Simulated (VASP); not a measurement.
A 71-atom supercell of SiC (4h) holds Si vacancy in charge state -2. It is relaxed twice in a fixed cell: once without spin polarisation (moment 0, with partly filled levels at the Fermi energy), and once spin-polarised with the total moment held at 2 μB. These are PBE GGA, VASP's PBE PAW potentials (set 64) (plane waves; VASP 6.6.1) values and carry that method's errors. Run with PREC = Normal, LREAL = Auto, ISYM = 0, NELECT = 286.0, EDIFF = 1E-5, 400 eV cut-off, 1×1×1 Γ-centred mesh, Gaussian smearing of 0.050 eV, potentials Si C.

The cell is charged, with a uniform compensating background. The supercell is sampled at Γ alone, which is coarse: total energies, pressure and levels can be off, energies of defects by several tenths of an eV.

Question: Which of these two states lies lower, and by how much?

Answer: The state with 2 μB lies lower, by 0.43 eV. A spin-polarised state with opposed spins and no total moment was not tried, and could lie below the run without spin polarisation.

The cell is a supercell with a defect, built from SiC (4h).
